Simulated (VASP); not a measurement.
These are PBE GGA, VASP's PBE PAW potentials (set 64) (plane waves; VASP) values and carry that method's errors.

A VASP calculation is set up with these files.

**KPOINTS**
```
Automatic mesh
0
Gamma
6 6 3
0 0 0
```

### INCAR
```
# general
SYSTEM  = ZrSe2
PREC    = Accurate
ENCUT   = 400
LREAL   = .FALSE.   # projection in real space or not
LASPH   = .TRUE.   # aspherical one-centre terms

# electronic loop
EDIFF   = 1E-6
NELM    = 100   # most electronic steps
ALGO    = Damped
LMAXMIX = 4   # l cut-off of mixed one-centre charges

# smearing
ISMEAR  = 0   # Gaussian
SIGMA   = 0.05   # width (eV)

# functional
GGA     = PE   # PBE

# ions
ISIF    = 2

# output
LWAVE   = .FALSE.
LCHARG  = .FALSE.
```

POSCAR:
```
ZrSe2
1
    1.9227000000    -3.3302140000     0.0000000000
    1.9227000000     3.3302140000     0.0000000000
    0.0000000000     0.0000000000     6.2628000000
Zr Se
1 2
Direct
  0.0000000000   0.0000000000   0.0000000000
  0.3333330000   0.6666670000   0.2550000000
  0.6666670000   0.3333330000   0.7450000000
```

POTCAR, in this order: Zr_sv Se (PBE.64 set). Program: vasp_std.

Output

### OSZICAR
```
...
DMP:  12    -0.194735710464E+02   -0.46867E-01   -0.41649E-01   272   0.761E-01   0.734E-01
DMP:  13    -0.195010569063E+02   -0.27486E-01   -0.19702E-01   272   0.369E-01   0.324E-01
DMP:  14    -0.195173720426E+02   -0.16315E-01   -0.11951E-01   272   0.178E-01   0.317E-01
DMP:  15    -0.195269539252E+02   -0.95819E-02   -0.68949E-02   272   0.105E-01   0.176E-01
DMP:  16    -0.195329493471E+02   -0.59954E-02   -0.40873E-02   272   0.542E-02   0.126E-01
DMP:  17    -0.195365037393E+02   -0.35544E-02   -0.24996E-02   272   0.340E-02   0.747E-02
DMP:  18    -0.195387628014E+02   -0.22591E-02   -0.15900E-02   272   0.207E-02   0.500E-02
DMP:  19    -0.195402160284E+02   -0.14532E-02   -0.10541E-02   272   0.139E-02   0.326E-02
DMP:  20    -0.195411991133E+02   -0.98308E-03   -0.73207E-03   272   0.964E-03   0.227E-02
DMP:  21    -0.195418912161E+02   -0.69210E-03   -0.53235E-03   272   0.711E-03   0.162E-02
DMP:  22    -0.195424018117E+02   -0.51060E-03   -0.40470E-03   272   0.547E-03   0.122E-02
DMP:  23    -0.195427936977E+02   -0.39189E-03   -0.31773E-03   272   0.434E-03   0.944E-03
DMP:  24    -0.195431033203E+02   -0.30962E-03   -0.25526E-03   272   0.351E-03   0.751E-03
DMP:  25    -0.195433531323E+02   -0.24981E-03   -0.20855E-03   272   0.289E-03   0.609E-03
DMP:  26    -0.195435578797E+02   -0.20475E-03   -0.17260E-03   272   0.240E-03   0.500E-03
DMP:  27    -0.195437277580E+02   -0.16988E-03   -0.14441E-03   272   0.202E-03   0.416E-03
DMP:  28    -0.195438701843E+02   -0.14243E-03   -0.12233E-03   272   0.172E-03   0.350E-03
DMP:  29    -0.195439910399E+02   -0.12086E-03   -0.10477E-03   272   0.148E-03   0.297E-03
DMP:  30    -0.195440946977E+02   -0.10366E-03   -0.90985E-04   272   0.130E-03   0.255E-03
DMP:  31    -0.195441848163E+02   -0.90119E-04   -0.80985E-04   272   0.118E-03   0.222E-03
DMP:  32    -0.195442650989E+02   -0.80283E-04   -0.73364E-04   272   0.108E-03   0.198E-03
DMP:  33    -0.195443378739E+02   -0.72775E-04   -0.67201E-04   272   0.993E-04   0.180E-03
DMP:  34    -0.195444045718E+02   -0.66698E-04   -0.62299E-04   272   0.927E-04   0.165E-03
DMP:  35    -0.195444664327E+02   -0.61861E-04   -0.58402E-04   272   0.875E-04   0.153E-03
DMP:  36    -0.195445244449E+02   -0.58012E-04   -0.55360E-04   272   0.835E-04   0.144E-03
DMP:  37    -0.195445794486E+02   -0.55004E-04   -0.52753E-04   272   0.798E-04   0.136E-03
DMP:  38    -0.195446318744E+02   -0.52426E-04   -0.50281E-04   272   0.761E-04   0.130E-03
DMP:  39    -0.195446818554E+02   -0.49981E-04   -0.47930E-04   272   0.725E-04   0.124E-03
DMP:  40    -0.195447295096E+02   -0.47654E-04   -0.45839E-04   272   0.695E-04   0.118E-03
DMP:  41    -0.195447750925E+02   -0.45583E-04   -0.43918E-04   272   0.666E-04   0.113E-03
DMP:  42    -0.195448187713E+02   -0.43679E-04   -0.42219E-04   272   0.642E-04   0.108E-03
DMP:  43    -0.195448607665E+02   -0.41995E-04   -0.40715E-04   272   0.620E-04   0.104E-03
DMP:  44    -0.195449012685E+02   -0.40502E-04   -0.39386E-04   272   0.601E-04   0.100E-03
DMP:  45    -0.195449404509E+02   -0.39182E-04   -0.38180E-04   272   0.583E-04   0.972E-04
DMP:  46    -0.195449784354E+02   -0.37985E-04   -0.37029E-04   272   0.566E-04   0.942E-04
DMP:  47    -0.195450152773E+02   -0.36842E-04   -0.35994E-04   272   0.551E-04   0.914E-04
DMP:  48    -0.195450510910E+02   -0.35814E-04   -0.35053E-04   272   0.537E-04   0.889E-04
DMP:  49    -0.195450859686E+02   -0.34878E-04   -0.34222E-04   272   0.525E-04   0.865E-04
DMP:  50    -0.195451200194E+02   -0.34051E-04   -0.33466E-04   272   0.514E-04   0.845E-04
DMP:  51    -0.195451533177E+02   -0.33298E-04   -0.32674E-04   272   0.501E-04   0.826E-04
DMP:  52    -0.195451858298E+02   -0.32512E-04   -0.31860E-04   272   0.488E-04   0.807E-04
DMP:  53    -0.195452175317E+02   -0.31702E-04   -0.31007E-04   272   0.475E-04   0.787E-04
DMP:  54    -0.195452483856E+02   -0.30854E-04   -0.30150E-04   272   0.461E-04   0.765E-04
DMP:  55    -0.195452783876E+02   -0.30002E-04   -0.29371E-04   272   0.450E-04   0.744E-04
DMP:  56    -0.195453076156E+02   -0.29228E-04   -0.28651E-04   272   0.439E-04   0.725E-04
DMP:  57    -0.195453361268E+02   -0.28511E-04   -0.27893E-04   272   0.427E-04   0.707E-04
DMP:  58    -0.195453638849E+02   -0.27758E-04   -0.27104E-04   272   0.415E-04   0.689E-04
DMP:  59    -0.195453908589E+02   -0.26974E-04   -0.26320E-04   272   0.402E-04   0.669E-04
DMP:  60    -0.195454170535E+02   -0.26195E-04   -0.25554E-04   272   0.391E-04   0.650E-04
DMP:  61    -0.195454424878E+02   -0.25434E-04   -0.24825E-04   272   0.380E-04   0.631E-04
DMP:  62    -0.195454671975E+02   -0.24710E-04   -0.24093E-04   272   0.368E-04   0.613E-04
DMP:  63    -0.195454911796E+02   -0.23982E-04   -0.23433E-04   272   0.359E-04   0.595E-04
DMP:  64    -0.195455145056E+02   -0.23326E-04   -0.22821E-04   272   0.349E-04   0.579E-04
DMP:  65    -0.195455372226E+02   -0.22717E-04   -0.22221E-04   272   0.340E-04   0.564E-04
DMP:  66    -0.195455593438E+02   -0.22121E-04   -0.21639E-04   272   0.331E-04   0.549E-04
DMP:  67    -0.195455808856E+02   -0.21542E-04   -0.21083E-04   272   0.323E-04   0.534E-04
DMP:  68    -0.195456018749E+02   -0.20989E-04   -0.20533E-04   272   0.314E-04   0.521E-04
DMP:  69    -0.195456223173E+02   -0.20442E-04   -0.19998E-04   272   0.306E-04   0.507E-04
DMP:  70    -0.195456422281E+02   -0.19911E-04   -0.19485E-04   272   0.298E-04   0.494E-04
DMP:  71    -0.195456616289E+02   -0.19401E-04   -0.18980E-04   272   0.291E-04   0.481E-04
DMP:  72    -0.195456805274E+02   -0.18898E-04   -0.18465E-04   272   0.283E-04   0.469E-04
DMP:  73    -0.195456989136E+02   -0.18386E-04   -0.18002E-04   272   0.276E-04   0.456E-04
DMP:  74    -0.195457168396E+02   -0.17926E-04   -0.17585E-04   272   0.270E-04   0.445E-04
DMP:  75    -0.195457343508E+02   -0.17511E-04   -0.17154E-04   272   0.263E-04   0.434E-04
DMP:  76    -0.195457514325E+02   -0.17082E-04   -0.16730E-04   272   0.256E-04   0.424E-04
DMP:  77    -0.195457680923E+02   -0.16660E-04   -0.16339E-04   272   0.251E-04   0.413E-04
DMP:  78    -0.195457843639E+02   -0.16272E-04   -0.15986E-04   272   0.245E-04   0.404E-04
DMP:  79    -0.195458002839E+02   -0.15920E-04   -0.15631E-04   272   0.240E-04   0.395E-04
DMP:  80    -0.195458158504E+02   -0.15566E-04   -0.15277E-04   272   0.234E-04   0.386E-04
DMP:  81    -0.195458310643E+02   -0.15214E-04   -0.14932E-04   272   0.229E-04   0.377E-04
DMP:  82    -0.195458459356E+02   -0.14871E-04   -0.14611E-04   272   0.224E-04   0.369E-04
DMP:  83    -0.195458604871E+02   -0.14552E-04   -0.14303E-04   272   0.220E-04   0.361E-04
DMP:  84    -0.195458747323E+02   -0.14245E-04   -0.13989E-04   272   0.215E-04   0.353E-04
DMP:  85    -0.195458886642E+02   -0.13932E-04   -0.13672E-04   272   0.210E-04   0.346E-04
DMP:  86    -0.195459022812E+02   -0.13617E-04   -0.13362E-04   272   0.205E-04   0.338E-04
DMP:  87    -0.195459155898E+02   -0.13309E-04   -0.13062E-04   272   0.200E-04   0.330E-04
DMP:  88    -0.195459286006E+02   -0.13011E-04   -0.12788E-04   272   0.196E-04   0.323E-04
DMP:  89    -0.195459413370E+02   -0.12736E-04   -0.12535E-04   272   0.193E-04   0.316E-04
DMP:  90    -0.195459538214E+02   -0.12484E-04   -0.12283E-04   272   0.189E-04   0.310E-04
DMP:  91    -0.195459660554E+02   -0.12234E-04   -0.12035E-04   272   0.185E-04   0.303E-04
DMP:  92    -0.195459780419E+02   -0.11986E-04   -0.11792E-04   272   0.181E-04   0.297E-04
DMP:  93    -0.195459897870E+02   -0.11745E-04   -0.11550E-04   272   0.178E-04   0.291E-04
DMP:  94    -0.195460012909E+02   -0.11504E-04   -0.11321E-04   272   0.174E-04   0.285E-04
DMP:  95    -0.195460125670E+02   -0.11276E-04   -0.11099E-04   272   0.171E-04   0.280E-04
DMP:  96    -0.195460236215E+02   -0.11054E-04   -0.10878E-04   272   0.167E-04   0.274E-04
DMP:  97    -0.195460344563E+02   -0.10835E-04   -0.10648E-04   272   0.164E-04   0.269E-04
DMP:  98    -0.195460450616E+02   -0.10605E-04   -0.10416E-04   272   0.160E-04   0.263E-04
DMP:  99    -0.195460554358E+02   -0.10374E-04   -0.10191E-04   272   0.157E-04   0.257E-04
DMP: 100    -0.195460655857E+02   -0.10150E-04   -0.99753E-05   272   0.153E-04   0.252E-04
   1 F= -.19546066E+02 E0= -.19546066E+02  d E =-.165705E-09
```

**OUTCAR**
```
------------------------ aborting loop EDIFF was not reached (unconverged)  ----------------------------
  FORCE on cell =-STRESS in cart. coord.  units (eV):
  Direction    XX          YY          ZZ          XY          YZ          ZX
  --------------------------------------------------------------------------------------
  Total       -1.1686347     -1.1686347     -0.6714761      0.0000000     -0.0000000      0.0000000
  in kB      -23.3457145    -23.3457133    -13.4140192      0.0000000     -0.0000000      0.0000000
  external PRESSURE =     -20.0351490 kB  Pullay stress =       0.0000000 kB
  volume of cell :       80.20
      direct lattice vectors                 reciprocal lattice vectors
     1.922700000 -3.330214000  0.000000000     0.260050970 -0.150140501  0.000000000
     1.922700000  3.330214000  0.000000000     0.260050970  0.150140501  0.000000000
     0.000000000  0.000000000  6.262800000     0.000000000  0.000000000  0.159672990
  FREE ENERGIE OF THE ION-ELECTRON SYSTEM (eV)
  ---------------------------------------------------
  free  energy   TOTEN  =       -19.5460655857 eV

  energy  without entropy=      -19.5460655855  energy(sigma->0) =      -19.54606559
```
(Selected blocks of OUTCAR.)

### stdout
```
...
DMP:  82    -0.195458459356E+02   -0.14871E-04   -0.14611E-04   272   0.224E-04   0.369E-04
DMP:  83    -0.195458604871E+02   -0.14552E-04   -0.14303E-04   272   0.220E-04   0.361E-04
DMP:  84    -0.195458747323E+02   -0.14245E-04   -0.13989E-04   272   0.215E-04   0.353E-04
DMP:  85    -0.195458886642E+02   -0.13932E-04   -0.13672E-04   272   0.210E-04   0.346E-04
DMP:  86    -0.195459022812E+02   -0.13617E-04   -0.13362E-04   272   0.205E-04   0.338E-04
DMP:  87    -0.195459155898E+02   -0.13309E-04   -0.13062E-04   272   0.200E-04   0.330E-04
DMP:  88    -0.195459286006E+02   -0.13011E-04   -0.12788E-04   272   0.196E-04   0.323E-04
DMP:  89    -0.195459413370E+02   -0.12736E-04   -0.12535E-04   272   0.193E-04   0.316E-04
DMP:  90    -0.195459538214E+02   -0.12484E-04   -0.12283E-04   272   0.189E-04   0.310E-04
DMP:  91    -0.195459660554E+02   -0.12234E-04   -0.12035E-04   272   0.185E-04   0.303E-04
DMP:  92    -0.195459780419E+02   -0.11986E-04   -0.11792E-04   272   0.181E-04   0.297E-04
DMP:  93    -0.195459897870E+02   -0.11745E-04   -0.11550E-04   272   0.178E-04   0.291E-04
DMP:  94    -0.195460012909E+02   -0.11504E-04   -0.11321E-04   272   0.174E-04   0.285E-04
DMP:  95    -0.195460125670E+02   -0.11276E-04   -0.11099E-04   272   0.171E-04   0.280E-04
DMP:  96    -0.195460236215E+02   -0.11054E-04   -0.10878E-04   272   0.167E-04   0.274E-04
DMP:  97    -0.195460344563E+02   -0.10835E-04   -0.10648E-04   272   0.164E-04   0.269E-04
DMP:  98    -0.195460450616E+02   -0.10605E-04   -0.10416E-04   272   0.160E-04   0.263E-04
DMP:  99    -0.195460554358E+02   -0.10374E-04   -0.10191E-04   272   0.157E-04   0.257E-04
DMP: 100    -0.195460655857E+02   -0.10150E-04   -0.99753E-05   272   0.153E-04   0.252E-04
 final diagonalization occupied

 -----------------------------------------------------------------------------
|                                                                             |
|           W    W    AA    RRRRR   N    N  II  N    N   GGGG   !!!           |
|           W    W   A  A   R    R  NN   N  II  NN   N  G    G  !!!           |
|           W    W  A    A  R    R  N N  N  II  N N  N  G       !!!           |
|           W WW W  AAAAAA  RRRRR   N  N N  II  N  N N  G  GGG   !            |
|           WW  WW  A    A  R   R   N   NN  II  N   NN  G    G                |
|           W    W  A    A  R    R  N    N  II  N    N   GGGG   !!!           |
|                                                                             |
|     The electronic self-consistency was not achieved in the given           |
|     number of steps (NELM). The forces and other quantities evaluated       |
|     might not be reliable so examine the results carefully. If you find     |
|     spurious results, we suggest increasing NELM, if you were close to      |
|     convergence or switching to a different ALGO or adjusting the           |
|     density mixing parameters otherwise.                                    |
|                                                                             |
 -----------------------------------------------------------------------------

   1 F= -.19546066E+02 E0= -.19546066E+02  d E =-.165705E-09
```

The run did not converge; its last values are not results.

The compound is ZrSe2 in the 1T layered structure. The cell was not relaxed at this level. The run is one of a series of settings (ALGO = Damped against the base run), some of them coarse on purpose.
